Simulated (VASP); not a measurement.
Calculation: LDA (Ceperley-Alder, Perdew-Zunger), VASP's LDA PAW potentials (set 64) (plane waves; VASP).

VASP input:

KPOINTS:
```
Regular mesh
0
gamma
6 6 6
0 0 0
```

**POSCAR**
```
BaTiO3
1
    3.7976007904     0.0000000000     0.0000000000
    0.0000000000     3.7976007904    -0.0000000000
    0.0000000000     0.0000000000     3.7976639077
Ba Ti O
1 1 3
Direct
  0.0000000000   1.0000000000   0.9930121292
  0.5000000000   0.5000000000   0.4934442125
  0.5000000000   0.5000000000   0.9926690853
  0.0000000000   0.5000000000   0.4924372863
  0.5000000000   0.0000000000   0.4924372863
```

### INCAR
```
! general
SYSTEM =BaTiO3
PREC   =Accurate
ENCUT  =620   ! plane-wave cut-off (eV)
LREAL  =F   ! projection in real space or not
LASPH  =T   ! aspherical one-centre terms

! electronic loop
EDIFF  =1E-6   ! SCF stop (eV)
NELM   =100   ! most electronic steps
ALGO   =Normal
LMAXMIX=4   ! l cut-off of mixed one-centre charges

! smearing
ISMEAR =0   ! Gaussian
SIGMA  =0.05   ! width (eV)

! ions
IBRION =2   ! conjugate gradients
NSW    =40   ! most ionic steps
ISIF   =3
EDIFFG =-0.02   ! ionic stop
PSTRESS=300   ! kbar

! output
LWAVE  =F
LCHARG =F
```

POTCAR, in this order: Ba_sv Ti_sv O (LDA.64 set). Program: vasp_std.

The resulting files:

File OSZICAR:
```
       N       E                     dE             d eps       ncg     rms          rms(c)
DAV:   1     0.491573632527E+03    0.49157E+03   -0.24196E+04  1920   0.212E+03
DAV:   2     0.156696523690E+01   -0.49001E+03   -0.48168E+03  2272   0.543E+02
DAV:   3    -0.516684327131E+02   -0.53235E+02   -0.51808E+02  2872   0.158E+02
DAV:   4    -0.536648540390E+02   -0.19964E+01   -0.19955E+01  2664   0.298E+01
DAV:   5    -0.537174773477E+02   -0.52623E-01   -0.52622E-01  2656   0.383E+00    0.282E+01
DAV:   6    -0.436019160223E+02    0.10116E+02   -0.64604E+01  2688   0.842E+01    0.118E+01
DAV:   7    -0.436491963661E+02   -0.47280E-01   -0.80573E+00  2368   0.227E+01    0.807E+00
DAV:   8    -0.436085093413E+02    0.40687E-01   -0.12858E+00  2640   0.118E+01    0.199E+00
DAV:   9    -0.435789411524E+02    0.29568E-01   -0.25266E-01  2616   0.515E+00    0.830E-01
DAV:  10    -0.435809299720E+02   -0.19888E-02   -0.11896E-01  2464   0.249E+00    0.719E-01
DAV:  11    -0.435742841117E+02    0.66459E-02   -0.52474E-02  2736   0.165E+00    0.158E-01
DAV:  12    -0.435741045987E+02    0.17951E-03   -0.19451E-03  2416   0.461E-01    0.459E-02
DAV:  13    -0.435740995407E+02    0.50580E-05   -0.42166E-04  2664   0.161E-01    0.252E-02
DAV:  14    -0.435740963502E+02    0.31905E-05   -0.62417E-05  2672   0.650E-02    0.593E-03
DAV:  15    -0.435740963659E+02   -0.15741E-07   -0.78560E-06  2528   0.301E-02
   1 F= -.33318857E+02 E0= -.33318857E+02  d E =-.333189E+02
```

**OUTCAR**
```
------------------------ aborting loop because EDIFF is reached ----------------------------------------
  FORCE on cell =-STRESS in cart. coord.  units (eV):
  Direction    XX          YY          ZZ          XY          YZ          ZX
  --------------------------------------------------------------------------------------
  Total       10.2025899     10.2025899     10.2016321      0.0000000      0.0000000      0.0000000
  in kB      298.4598176    298.4598176    298.4317971      0.0000000      0.0000000      0.0000000
  external PRESSURE =      -1.5495226 kB  Pullay stress =     300.0000000 kB
  volume of cell :       54.77
      direct lattice vectors                 reciprocal lattice vectors
     3.797600790  0.000000000  0.000000000     0.263324150  0.000000000  0.000000000
     0.000000000  3.797600790  0.000000000     0.000000000  0.263324150  0.000000000
     0.000000000  0.000000000  3.797663908     0.000000000  0.000000000  0.263319773
 POSITION                                       TOTAL-FORCE (eV/Angst)
 -----------------------------------------------------------------------------------
      0.00000      0.00000      3.77113         0.000000     -0.000000     -0.004940
      1.89880      1.89880      1.87394         0.000000      0.000000     -0.011118
      1.89880      1.89880      3.76982         0.000000     -0.000000      0.003721
      0.00000      1.89880      1.87011         0.000000     -0.000000      0.006168
      1.89880      0.00000      1.87011         0.000000     -0.000000      0.006168
 -----------------------------------------------------------------------------------
    total drift:                                0.000000     -0.000000      0.000058
  FREE ENERGIE OF THE ION-ELECTRON SYSTEM (eV)
  ---------------------------------------------------
  free  energy   TOTEN  =       -43.5740963659 eV

  energy  without entropy=      -43.5740963659  energy(sigma->0) =      -43.57409637
  enthalpy is  TOTEN    =       -33.3188566210 eV   P V=       10.2552397450

 reached required accuracy - stopping structural energy minimisation
```
(Selected blocks of OUTCAR.)

The compound is BaTiO3, started from the tetragonal perovskite structure. It was relaxed first under an external pressure of 30 GPa, where the cell has become practically cubic (c/a = 1.0000) and the polar displacements have all but vanished.
